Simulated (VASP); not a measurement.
```
CELL_PARAMETERS angstrom
      4.34305     0.00000     0.00000
      0.00000     4.34305     0.00000
      0.00000     0.00000     2.87018
ATOMIC_POSITIONS crystal
  Cr 0.00000 0.00000 0.50000
  Cr 0.50000 0.50000 0.00000
  O  0.19726 0.19726 0.00000
  O  0.80274 0.80274 0.00000
  O  0.30274 0.69726 0.50000
  O  0.69726 0.30274 0.50000
```

Method: PBE GGA, VASP's PBE PAW potentials (set 64) (plane waves; VASP). Settings: 400 eV cut-off, 5×5×7 Γ-centred mesh, Fermi-Dirac smearing of 0.14 eV, potentials Cr_pv O.

At this cut-off the stress carries a Pulay error, which pulls relaxed volumes low. Energy and stress use the plane-wave basis of the starting cell. The run has a spin-polarised start. Other spin orders were not tried in this run.

### Question
The ions, cell shape and volume are relaxed. Give the cell that the relaxation ends in.

### Answer

```
CELL_PARAMETERS angstrom
      4.38844     0.00000     0.00000
      0.00000     4.38844     0.00000
      0.00000     0.00000     2.89753
ATOMIC_POSITIONS crystal
  Cr 0.00000 0.00000 0.50000
  Cr 0.50000 0.50000 0.00000
  O  0.19724 0.19724 0.00000
  O  0.80276 0.80276 0.00000
  O  0.30276 0.69724 0.50000
  O  0.69724 0.30276 0.50000
```
Space group P4_2/mnm (136), at a tolerance of 0.03 Å. The cell ends with 4.00 μB, on the sites 2.07 2.07 -0.06 -0.06 -0.06 -0.06 μB.

### Question
How do energy and volume change from the first to the last step?

### Answer
The energy (σ→0) changes by -8.7 meV/atom and the volume by +3.1 %, in 5 ionic steps.

```tsv
step	E(σ→0) (eV)	max force (eV/Å)	pressure (GPa)	volume (Å³)
1	-50.2245	0.089	10.38	54.14
2	-50.1130	0.226	-16.07	58.85
3	-50.2766	0.043	-0.15	55.81
4	-50.2766	0.041	0.09	55.77
5	-50.2766	0.002	-0.02	55.80
```

The structure comes from a computed database's CrO2 entry, with its cell scaled before the run, so the volume change isn't one from the database's own cell; how it stands against other phases isn't given here. This run relaxes it. Symmetry was kept, so distortions that lower it aren't found. The k-mesh is coarse (spacing up to 0.31 per Å, 2π included), so the numbers may not be converged in it. The run is one of a series of settings (EDIFFG = -0.01, IBRION = 2, ISIF = 3, NSW = 50 against the base run), some of them coarse on purpose.
